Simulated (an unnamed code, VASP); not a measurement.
# WSeS in two plane-wave programs, part 2 of 2

One calculation is typed for both programs; each brings its own data sets. How far apart do they land? The cell is taken from a series of runs on this material, whose earlier steps may have relaxed, scaled, displaced or heated it; both programs get it as it stands.

VASP 6.6.1 and the unnamed code.

So far: Starting point; VASP: single point, LDA, spin-orbit coupling.

## 3. The unnamed code: single point, LDA, spin-orbit coupling

Level of this step: the unnamed code beside VASP: Kohn-Sham DFT, plane waves, LDA, spin-orbit coupling (unnamed code).

The unnamed code runs on its PAW fully relativistic soft_1 files.

The same cell, functional (in two slightly different forms), mesh and smearing now go to the unnamed code, which takes its cutoff from its data sets.

File input.yaml:

```yaml
crystal:
  lattice:
    - [3.1864579694, 0.0, 0.0]
    - [-1.5932289847, 2.7595535496, 0.0]
    - [0.0, 0.0, 42.1]
  atoms:
    - { symbol: W, position: [0.3333333333, 0.6666666667, 0.4279792488] }
    - { symbol: S, position: [0.6666666667, 0.3333333333, 0.4643097238] }
    - { symbol: Se, position: [0.6666666667, 0.3333333333, 0.3876517876] }
    - { symbol: W, position: [0.6666666667, 0.3333333333, 0.576093483] }
    - { symbol: S, position: [0.3333333333, 0.6666666667, 0.6123482124] }
    - { symbol: Se, position: [0.3333333333, 0.6666666667, 0.535689296] }
  periodic: [true, true, false]
kpoints:
  mp_grid: { grid: [9, 9, 1] }
  band_path:
    path:
      - [0.0, 0.0, 0.0]
      - [0.5, 0.0, 0.0]
      - [0.3333333333, 0.3333333333, 0.0]
      - [0.1666666667, 0.1666666667, 0.0]
    npoints: 1
hamiltonian:
  xc: lda
  pseudopotentials: { kind: paw_fr, paw: { folder: soft_1 }, xc_functional: pbe }
scf:
  occupations: { method: fermi_dirac, width: 0.02 }
  n_extra_bands: 12
magnetization:
  noncollinear: true
  spin_orbit: true
output:
  eigenvalues: true
  forces: true
  stress: true
```

Run with:

```sh
$ dft run input.yaml --threads 3 --pin off --max-ram 92160MiB --backend cuda --events-out ev --progress --plain --runs-dir out --devices 1 --max-vram 13GiB
```

Numbers of over 12 decimals in the logs are rounded to 6 here.

What it wrote:

```text
scf.n_extra_bands = 12 over 72 filled bands (N_el = 72.0): the run solves 84 bands
GPUs: using 1 of 1 available (devices: 1).
Engine: dft, x86_64-unknown-linux-gnu
Pseudopotentials: kind: paw_fr
Pseudopotential: W, paw, valence charge 14, recommended cutoff 420 eV (normal), soft_1/W.paw
Pseudopotential: S, paw, valence charge 6, recommended cutoff 420 eV (normal), soft_1/S.paw
Pseudopotential: Se, paw, valence charge 16, recommended cutoff 420 eV (normal), soft_1/Se.paw
Functional definition: SPW92
  exchange = slater_x
  correlation = pw_c
non-collinear run that drives no moment, with spin-orbit: no starting moment large enough to seed its density (crystal.atoms[].spin), no starting occupations that ask for one, no magnetisation constraint and no magnetic field, so the semilocal B_xc is pinned to zero
device memory: the entry about to start is reckoned to put 7.4 GiB on a device that reports 59.0 GiB free (of which the cap on the GPU budget leaves the run 13.0 GiB)
GPU FFT provider: cuFFT
GPU libraries: cuBLAS 13.8.2, cuFFT 12.4.0, cuSOLVER 12.3.4
Crystal: 6 atoms, lattice volume = 370.194 Å³
Basis set: ecut = 420 eV, 7281 PW (Γ)
Bands: 84, of which v1, the nominal top of the filled ones, is band 72 counted from 1 (71 counted from 0)
Symmetry: 6 space group operations + 6 with time reversal
Magnetic group: BNS 156.50 (UNI 1280), of the structure as read, at distance tolerance 7.2e-5 Å
k-points: 12 of 81 (time reversal used)
Projection manifold: j_resolved (fully-relativistic pseudo-atomic orbitals)
Non-local potential: W, projectors of the file, resolved by j, l = 0: 3, l = 1: 4, l = 2: 4, l = 3: 2
Non-local potential: S, projectors of the file, resolved by j, l = 0: 2, l = 1: 4, l = 2: 2
Non-local potential: Se, projectors of the file, resolved by j, l = 0: 2, l = 1: 4, l = 2: 6, l = 3: 2
PAW form: soft (Blöchl's): semilocal exchange-correlation on the pseudo side does not see the compensation charge
PAW frozen core: W, regenerated for the run's functional, and the local potential with it (the file was generated under x = pbe(κ = 0.804, μ = 0.219515), c = pbe(β = 0.066725))
PAW frozen core: S, regenerated for the run's functional, and the local potential with it (the file was generated under x = pbe(κ = 0.804, μ = 0.219515), c = pbe(β = 0.066725))
PAW frozen core: Se, regenerated for the run's functional, and the local potential with it (the file was generated under x = pbe(κ = 0.804, μ = 0.219515), c = pbe(β = 0.066725))
PAW one-centre angular grid: W, 590 points (default); XC on 64 Gauss nodes
PAW one-centre angular grid: S, 110 points (default); XC on 64 Gauss nodes
PAW one-centre angular grid: Se, 590 points (default); XC on 64 Gauss nodes
Initial density: superposition of atomic densities (neutral atoms: chi_scale 0, normalization atom)
Initial wavefunctions: pseudopotential atomic-orbital guess
GPU buffer pool allocated for 165888 grid points (all kernels)
GPU transforms: local potential and band sums: pruned to the plane-wave sphere, on 24×24×288
Functional: x = slater, c = lda
SCF iter   1: F=—  HF=-32819.900057 eV  |F-HF|=—  |Δ(HF+E_count)|=         —  Δρ=2.19e-2  dr2=3.05e0  dr2_m=0.00e0 (ungated)  ethr=3.10e-3  |M|=0.00e0 ∫|m|=0.00e0 μB  |m|>n=0.0e0 m-floor=0.0e0 τ_xc=0.0e0  β_m=0.30  ⟨swp⟩=12.3  Hψ=6849  notcnv=0
preconditioner: auto → Resta (q_TF=auto, 2.077 Å⁻¹)  ε∞=2.8  [insulator: Δε(μ)=1.298 eV  Ē_g=8.538 eV  σ=0.020 eV  W_gap=1.00  n_scr=26 (ndim 8)  ℏωp=11.6 eV  f_vac=0.687  D(μ)=0.00/eV (n_scr^D=0)  ε∞_Penn≈2.8  vacuum switching on, ρ_ref=5.3e-3 e/Å³]
spin=Noncollinear: Resta preconditioning applied to the charge; magnetization (m_x, m_y, m_z) channels mix plain (no charge-response kernel on spin).
SCF iter   2: F=—  HF=-32819.313768 eV  |F-HF|=—  |Δ(HF+E_count)|=   5.86e-1  Δρ=1.48e-2  dr2=1.08e0  dr2_m=0.00e0 (ungated)  ethr=3.10e-3  |M|=0.00e0 ∫|m|=0.00e0 μB  |m|>n=0.0e0 m-floor=0.0e0 τ_xc=0.0e0  β_m=0.46  ⟨swp⟩=3.3  Hψ=1481  notcnv=0  defer=70
SCF iter   3: F=—  HF=-32819.062390 eV  |F-HF|=—  |Δ(HF+E_count)|=   2.51e-1  Δρ=6.57e-3  dr2=5.81e-1  dr2_m=0.00e0 (ungated)  ethr=1.50e-3  |M|=0.00e0 ∫|m|=0.00e0 μB  |m|>n=0.0e0 m-floor=0.0e0 τ_xc=0.0e0  β_m=0.47  ⟨swp⟩=4.2  Hψ=2794  notcnv=0  defer=68
SCF iter   4: F=—  HF=-32819.000442 eV  |F-HF|=—  |Δ(HF+E_count)|=   6.19e-2  Δρ=2.39e-3  dr2=2.14e-2  dr2_m=0.00e0 (ungated)  ethr=8.08e-4  |M|=0.00e0 ∫|m|=0.00e0 μB  |m|>n=0.0e0 m-floor=0.0e0 τ_xc=0.0e0  β_m=0.70  ⟨swp⟩=4.8  Hψ=2301  notcnv=0  defer=73
SCF iter   5: F=—  HF=-32819.000281 eV  |F-HF|=—  |Δ(HF+E_count)|=   1.61e-4  Δρ=1.31e-3  dr2=2.95e-2  dr2_m=0.00e0 (ungated)  ethr=2.98e-5  |M|=0.00e0 ∫|m|=0.00e0 μB  |m|>n=0.0e0 m-floor=0.0e0 τ_xc=0.0e0  β_m=0.70  ⟨swp⟩=4.8  Hψ=2454  notcnv=0  defer=75
SCF iter   6: F=—  HF=-32818.997267 eV  |F-HF|=—  |Δ(HF+E_count)|=   3.01e-3  Δρ=4.02e-4  dr2=3.66e-3  dr2_m=0.00e0 (ungated)  ethr=2.98e-5  |M|=0.00e0 ∫|m|=0.00e0 μB  |m|>n=0.0e0 m-floor=0.0e0 τ_xc=0.0e0  β_m=0.62  ⟨swp⟩=3.8  Hψ=1617  notcnv=0  defer=75
SCF iter   7: F=—  HF=-32818.996881 eV  |F-HF|=—  |Δ(HF+E_count)|=   3.85e-4  Δρ=2.71e-4  dr2=7.86e-4  dr2_m=0.00e0 (ungated)  ethr=5.08e-6  |M|=0.00e0 ∫|m|=0.00e0 μB  |m|>n=0.0e0 m-floor=0.0e0 τ_xc=0.0e0  β_m=0.57  ⟨swp⟩=3.2  Hψ=1719  notcnv=0  defer=75
SCF iter   8: F=—  HF=-32818.996390 eV  |F-HF|=—  |Δ(HF+E_count)|=   4.92e-4  Δρ=8.94e-5  dr2=2.88e-5  dr2_m=0.00e0 (ungated)  ethr=1.09e-6  |M|=0.00e0 ∫|m|=0.00e0 μB  |m|>n=0.0e0 m-floor=0.0e0 τ_xc=0.0e0  β_m=0.74  ⟨swp⟩=3.2  Hψ=1768  notcnv=0  defer=75
SCF iter   9: F=—  HF=-32818.996867 eV  |F-HF|=—  |Δ(HF+E_count)|=   4.77e-4  Δρ=3.20e-5  dr2=1.15e-5  dr2_m=0.00e0 (ungated)  ethr=4.01e-8  |M|=0.00e0 ∫|m|=0.00e0 μB  |m|>n=0.0e0 m-floor=0.0e0 τ_xc=0.0e0  β_m=0.67  ⟨swp⟩=3.2  Hψ=2180  notcnv=0  defer=75
SCF iter  10: F=—  HF=-32818.996866 eV  |F-HF|=—  |Δ(HF+E_count)|=   3.55e-7  Δρ=1.67e-5  dr2=2.61e-6  dr2_m=0.00e0 (ungated)  ethr=1.60e-8  |M|=0.00e0 ∫|m|=0.00e0 μB  |m|>n=0.0e0 m-floor=0.0e0 τ_xc=0.0e0  β_m=0.65  ⟨swp⟩=3.1  Hψ=1708  notcnv=0  defer=75
SCF iter  11: F=—  HF=-32818.996867 eV  |F-HF|=—  |Δ(HF+E_count)|=   7.66e-8  Δρ=4.59e-6  dr2=1.83e-7  dr2_m=0.00e0 (ungated)  ethr=3.63e-9  |M|=0.00e0 ∫|m|=0.00e0 μB  |m|>n=0.0e0 m-floor=0.0e0 τ_xc=0.0e0  β_m=0.62  ⟨swp⟩=2.9  Hψ=1950  notcnv=0  defer=75
SCF iter  12: F=-32818.996867 eV  HF=-32818.996867 eV  |F-HF|=4.71e-8  |Δ(HF+E_count)|=   4.90e-8  Δρ=2.32e-6  dr2=3.67e-8  dr2_m=0.00e0 (ungated)  ethr=1.39e-10  |M|=0.00e0 ∫|m|=0.00e0 μB  |m|>n=0.0e0 m-floor=0.0e0 τ_xc=0.0e0  ⟨swp⟩=21.1  Hψ=7016  notcnv=0
SCF 1 converged in 12 iterations: F = -32818.996867 eV  dr2 = 3.67e-8
  greatest PAW one-centre occupation: 0.999 electrons in one spin orbital (limit 2), on the Se atom at site 2 (counted from 0), in its partial waves of l = 2
concurrent solve slots: 2 of 3 are kept, ahead of what memory takes: no pass of the eigensolver takes more rounds on 2
device memory: the entry about to start is reckoned to put 3.1 GiB on a device that reports 62.2 GiB free (of which the cap on the GPU budget leaves the run 13.0 GiB)
NSCF: frozen V_eff on 4 k-points
SCF converged after 12 iterations
Magnetization: |M| = 0.0000 μB,  M = (+0.0000, +0.0000, +0.0000) μB
Absolute magnetization: 0.0000 μB (∫|m|)
  site 0: m = (+0.0000, +0.0000, +0.0000) μB, |m| = 0.0000 μB  (R = 0.99 Å)
  site 1: m = (+0.0000, +0.0000, +0.0000) μB, |m| = 0.0000 μB  (R = 0.99 Å)
  site 2: m = (+0.0000, +0.0000, +0.0000) μB, |m| = 0.0000 μB  (R = 1.03 Å)
  site 3: m = (+0.0000, +0.0000, +0.0000) μB, |m| = 0.0000 μB  (R = 0.99 Å)
  site 4: m = (+0.0000, +0.0000, +0.0000) μB, |m| = 0.0000 μB  (R = 0.99 Å)
  site 5: m = (+0.0000, +0.0000, +0.0000) μB, |m| = 0.0000 μB  (R = 1.03 Å)
Free energy (F): -32818.996867 eV
Harris-Foulkes:  -32818.996867 eV  (|F-HF|=4.71e-8)
Internal energy: -32818.996867 eV  (E = F + TS)
E sigma→0 (E₀):  -32818.996867 eV
Fermi energy:    -4.707507 eV
--- Per-component energies (eV) ---
  E_band       = -2311.995197
  E_kinetic    = 1285.836453
  E_local      = -362373.482872  (includes V_loc(G=0)·N_el)
  E_nonlocal   = -674.476927
  E_hartree    = 180503.758338
  E_xc         = -880.587935
  E_vxc        = -813.888749  (∫ρ·V_xc dr)
  E_paw        = -21935.330520  (= ΣΔE_a)
  E_vpaw       = -743.420875  (= ΣTr[D̂ρ^β])
  E_aug_tail   = -0.000423  (compensation charges beyond the density's cutoff)
  E_ewald      = 171249.949060
  E_core_change = 5.337959  (= ΣΔE_core)
  E_smearing   = -0.000000  (= −TS)
  E_closure    = -0.000000  (closes the sum)
  Σ components = -32818.996867   (vs F -32818.996867, Δ=0.00e0)
--- Forces (eV/Å), atoms counted from 1 ---
  atom   1  W      0.00000000     0.00000000     0.00661472
  atom   2  S      0.00000000    -0.00000000     0.00452802
  atom   3  Se    -0.00000000    -0.00000000    -0.00959718
  atom   4  W     -0.00000000    -0.00000000     0.00756495
  atom   5  S      0.00000000     0.00000000     0.00264807
  atom   6  Se     0.00000000     0.00000000    -0.01177487
  max |Σ_I F_I| component: 1.63e-5 eV/Å
--- 2D stress c σ (N/m, compression-positive) ---
       -0.042933       0.000000       0.000000
       -0.000000      -0.042933       0.000000
        0.000000       0.000000       0.000000
  P = ½ c Tr σ = -0.0429 N/m
--- Band table (eV; the first three rows and the last of 12) ---
  k-point 0: bands = [... 68 lower, -5.9205, -5.9205, -5.2036, -5.2036, -2.9825, -2.9825, -2.8795, -2.8795, ... 8 higher]
  k-point 1: bands = [... 68 lower, -5.9721, -5.9251, -5.4521, -5.4273, -3.3474, -3.2871, -3.0838, -2.9835, ... 8 higher]
  k-point 2: bands = [... 68 lower, -6.5565, -6.5354, -6.0457, -6.0103, -3.9827, -3.8140, -3.3011, -3.2993, ... 8 higher]
  k-point 11: bands = [... 68 lower, -6.1973, -5.7857, -5.5725, -5.1669, -4.1459, -4.1030, -3.5428, -3.4938, ... 8 higher]
  ° read free of the cell's end (the report's vacuum.weakly_bound_levels)
```

The job ended after 10 s (1 × NVIDIA H100 80GB HBM3 (shared by up to 6 runs) with 3 threads of AMD EPYC 7R13 (Zen 3), shared host; peak memory 1.1 GiB).

## 4. Comparison

Known differences besides the potentials themselves: spin-orbit coupling enters by fully relativistic files in the unnamed code and inside the spheres in VASP; the unnamed code cuts the interaction across the vacuum, VASP repeats the sheet with a dipole correction (LDIPOL); the data sets hold 72 valence electrons in the unnamed code (on its PAW fully relativistic soft_1 files) and 36 in VASP; the cutoff is 420 eV in the unnamed code and 520 eV in VASP; VASP's log shows a relativistic correction to its local exchange, the unnamed code's none. Total energies have different zeros and are not compared.

The two programs side by side:

```csv
quantity,unnamed code,VASP,difference
gap on the k mesh (eV),0.952,0.963,-0.012
```

The largest component of a force difference here is 35 meV/Å. A gap on the mesh is an upper bound, since the band edges may lie between its points. Where the cell holds vacuum, a pressure given here is an average over it and none of the material.

## 5. Further runs

Further runs change the set-up of one program: the unnamed code's method, potentials or start, or VASP's data sets, cutoff or form of LDA. The table gives the unnamed code less VASP for each quantity, since a change that brings one quantity closer may part another.

```csv
run,r.m.s. force difference (meV/Å),gap on the k mesh (eV)
as above,15,-0.012
"VASP with the data sets W, S and Se_sv_GW and a cutoff of 620 eV",17,-0.0041
```

## 6. Outcome

| Property | Result |
| --- | --- |
| r.m.s. force difference (single point, LDA, spin-orbit coupling) | 15 meV/Å |

**Reading.** The r.m.s. force difference is 15 meV/Å (single point, LDA, spin-orbit coupling), beyond the 12 meV/Å picked in this series as the mark of a large difference. The data sets hold unlike numbers of valence electrons (72 in the unnamed code and 36 in VASP), so part of the differences may come from the potentials. Single point, LDA, spin-orbit coupling, VASP with the data sets W, S and Se_sv_GW and a cutoff of 620 eV: the difference in gap on the k mesh goes from -0.012 to -0.0041 eV. Such differences can come from data sets, numerical settings and the points named under the comparisons, not from the functional's error against experiment.

[Lines on the potential files, build, host, timing and source positions are cut from VASP's logs without a mark.]

[Logs are printed without paths, hosts, clocks, repeated set-up lines and the standing remarks that a program may print on its own settings, such as how far it seeks lower states.]

[Hosts, paths, dates, database ids (printed as entryN), source tags and the programs' standing remarks are cut or masked in the printed files.]

[VASP runs that did not converge can be left out without a line of their own.]
